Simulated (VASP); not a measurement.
Computed with PBE GGA with D3 dispersion (Becke-Johnson damping), VASP's PBE PAW potentials (set 64) (plane waves; VASP).

Input for VASP

### KPOINTS
```
Automatic mesh
0
Gamma
10 10 10
0 0 0
```

POSCAR:
```
InAs
5.9893610
  0.0000000000   0.5000000037   0.5000000037
  0.5000000037   0.0000000000   0.5000000037
  0.5000000037   0.5000000037   0.0000000000
In As
1 1
Cart
  0.0000000000   0.0000000000   0.0000000000
  0.2500000019   0.2500000019   0.2500000019
```

### INCAR
```
IVDW = 12
ISMEAR = 1
LCHARG = .FALSE.
EDIFF = 1E-7   # SCF stop (eV)
ENCUT = 520
ISIF = 2   # forces and stress, cell fixed
LREAL = .FALSE.   # projection in real space or not
LWAVE = .FALSE.
LMAXMIX = 4
SIGMA = 0.1   # width (eV)
SYSTEM = InAs
LASPH = .TRUE.   # aspherical one-centre terms
GGA = PE   # PBE
NELM = 100
ALGO = Normal
PREC = Accurate
```

POTCAR, in this order: In_d As (PBE.64 set). Program: vasp_std.

Unless said otherwise, spin-orbit coupling is left out, though it shifts the bands of the heavy elements here.

### Question
What does the run give for the energy per atom (σ→0), dispersion energy, pressure, band gap (on the k-mesh)?

### Answer

- energy per atom (σ→0): -399.9 kJ/mol of atoms
- dispersion energy: -15.38 kcal/mol
- band gap (on the k-mesh): none (metal, semimetal or under 0.01 eV)
- pressure: 3.83 GPa

OSZICAR:
```
...
DAV:   8    -0.762242823786E+01   -0.73869E-03   -0.15364E-02  1490   0.185E+00    0.235E-01
DAV:   9    -0.762303660440E+01   -0.60837E-03   -0.13018E-03  1484   0.450E-01    0.133E-01
DAV:  10    -0.762317166370E+01   -0.13506E-03   -0.21385E-04  1722   0.226E-01    0.857E-02
DAV:  11    -0.762321299351E+01   -0.41330E-04   -0.17172E-04  1277   0.175E-01    0.820E-02
DAV:  12    -0.762321504322E+01   -0.20497E-05   -0.18704E-05  1292   0.473E-02    0.139E-02
DAV:  13    -0.762321531140E+01   -0.26818E-06   -0.32411E-06  1522   0.129E-02    0.683E-03
DAV:  14    -0.762321533253E+01   -0.21125E-07   -0.23007E-07  1303   0.411E-03
   1 F= -.82902923E+01 E0= -.82903682E+01  d E =0.227639E-03
```

The compound is InAs in the zinc blende structure. This cell is one point of a volume scan, at 0.94 of the reference volume.
